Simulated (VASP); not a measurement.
These are PBE GGA, VASP's PBE PAW potentials (set 64) (plane waves; VASP) values and carry that method's errors.

The input files of a VASP run:

INCAR:
```
SYSTEM = Al35GaN36
PREC = Normal
ENCUT = 400
EDIFF = 1E-5
NELM = 100
ALGO = Fast
LREAL = Auto
LASPH = .TRUE.
ISMEAR = 0
SIGMA = 0.05
GGA = PE
LMAXMIX = 4
LWAVE = .FALSE.
LCHARG = .FALSE.
NELMIN = 4
ISYM = 0
NELECT = 290.0
IBRION = 2
ISIF = 2
NSW = 60
EDIFFG = -0.03
```

**KPOINTS**
```
Automatic mesh
0
Gamma
1 1 1
0 0 0
```

POSCAR:
```
Al35GaN36
1.0
  4.6932676572  -8.1289780182   0.0000000000
  4.6932676572   8.1289780182   0.0000000000
  0.0000000000   0.0000000000  10.0192026154
Al N Ga
35 36 1
Cartesian
  1.5644209880  -0.9032188766   2.5048006538
  1.5644209880   0.9032188766   0.0000000000
  1.5644209880  -0.9032188766   7.5144019615
  1.5423954829   0.9239071256   5.0018163873
  3.0852602925   1.8317026168   2.4609165464
  3.1288466692   3.6128836353   0.0000000000
  3.1433676394   1.7669553069   7.4996436761
  3.1173481635   3.6074047041   5.0575932882
  4.6932676572   4.5161025119   2.5048006538
  4.6932676572   6.3225402650   0.0000000000
  4.6932676572   4.5161025119   7.5144019615
  4.6932676572   6.3225402650   5.0096013077
  3.1288466692  -3.6128836353   2.5048006538
  3.1288419760  -1.8064377532   0.0000000000
  3.1288466692  -3.6128836353   7.5144019615
  3.1192489369  -1.8513910016   4.9854249718
  4.7179542451  -0.8930820410   2.5459695574
  4.6932676572   0.9032270056   0.0000000000
  4.6444248207  -0.8922447563   7.5508017247
  6.3005663385   1.8016823010   2.4939197998
  6.2576886452   3.6128836353   0.0000000000
  6.2100848313   1.8267439402   7.5437181484
  6.2454439099   3.5874643210   4.9857355671
  4.6932676572  -6.3225402650   2.5048006538
  4.6932676572  -4.5161025119   0.0000000000
  4.6932676572  -6.3225402650   7.5144019615
  4.6932676572  -4.5161025119   5.0096013077
  6.2576886452  -3.6128836353   2.5048006538
  6.2576933384  -1.8064377532   0.0000000000
  6.2576886452  -3.6128836353   7.5144019615
  6.2362357187  -1.8111037865   4.9825494606
  7.8221143264  -0.9032188766   2.5048006538
  7.8221143264   0.9032188766   0.0000000000
  7.8221143264  -0.9032188766   7.5144019615
  7.8270234844   0.9199157974   5.0105130551
  1.5644209880  -0.9032188766   4.4184683534
  1.5644209880   0.9032188766   1.9136676995
  1.5644209880  -0.9032188766   9.4280696611
  1.5644209880   0.9032188766   6.9232690072
  3.1335446301   1.8007312106   4.3717989076
  3.1288466692   3.6128836353   1.9136676995
  3.1288419760   1.8064377532   9.4280696611
  3.1288466692   3.6128836353   6.9232690072
  4.6932676572   4.5161025119   4.4184683534
  4.6932676572   6.3225402650   1.9136676995
  4.6932676572   4.5161025119   9.4280696611
  4.6932676572   6.3225402650   6.9232690072
  3.1288466692  -3.6128836353   4.4184683534
  3.1288419760  -1.8064377532   1.9136676995
  3.1288466692  -3.6128836353   9.4280696611
  3.1288419760  -1.8064377532   6.9232690072
  4.6744007212  -0.8759461553   4.3896631459
  4.6719743018   0.8804252222   1.8883692129
  4.6932676572  -0.9032270056   9.4280696611
  4.7170062050   0.9009021178   6.9434577005
  6.2310261916   1.7641345516   4.4250910463
  6.2576886452   3.6128836353   1.9136676995
  6.2576933384   1.8064377532   9.4280696611
  6.2576886452   3.6128836353   6.9232690072
  4.6932676572  -6.3225402650   4.4184683534
  4.6932676572  -4.5161025119   1.9136676995
  4.6932676572  -6.3225402650   9.4280696611
  4.6932676572  -4.5161025119   6.9232690072
  6.2576886452  -3.6128836353   4.4184683534
  6.2576933384  -1.8064377532   1.9136676995
  6.2576886452  -3.6128836353   9.4280696611
  6.2576933384  -1.8064377532   6.9232690072
  7.8221143264  -0.9032188766   4.4184683534
  7.8221143264   0.9032188766   1.9136676995
  7.8221143264  -0.9032188766   9.4280696611
  7.8221143264   0.9032188766   6.9232690072
  4.6690363163   0.9401244368   5.0022071362
```

POTCAR, in this order: Al N Ga (PBE.64 set). Program: vasp_gam.

The cell is charged, with a uniform compensating background. The supercell is sampled at Γ alone, which is coarse: total energies, pressure and levels can be off, energies of defects by several tenths of an eV.

Problem. Predict the energy per atom (σ→0).

Solution. 
* **energy per atom (σ→0)**: -7086 meV/atom

### OSZICAR
```
...
  11 F= -.51019396E+03 E0= -.51019396E+03  d E =-.202151E-02
       N       E                     dE             d eps       ncg     rms          rms(c)
DAV:   1    -0.510194425003E+03   -0.46536E-03   -0.22858E-01   376   0.122E+00    0.758E-02
RMM:   2    -0.510194671438E+03   -0.24643E-03   -0.35990E-03   364   0.134E-01    0.396E-02
RMM:   3    -0.510194668307E+03    0.31318E-05   -0.44769E-04   368   0.480E-02    0.252E-02
RMM:   4    -0.510194657995E+03    0.10312E-04   -0.12405E-04   360   0.238E-02    0.786E-03
RMM:   5    -0.510194659797E+03   -0.18018E-05   -0.20013E-05   234   0.952E-03
  12 F= -.51019466E+03 E0= -.51019466E+03  d E =-.702423E-03
```

The cell is a supercell with a defect, built from AlN (wurtzite): Ga_Al, charge -2. Ga has as many valence electrons as the Al it replaces, so the two extra electrons sit at the bottom of the conduction band, not in a deep level of the defect: this is no true charge state of Ga_Al. The run is not spin-polarised, so no state with unpaired spins was tried.
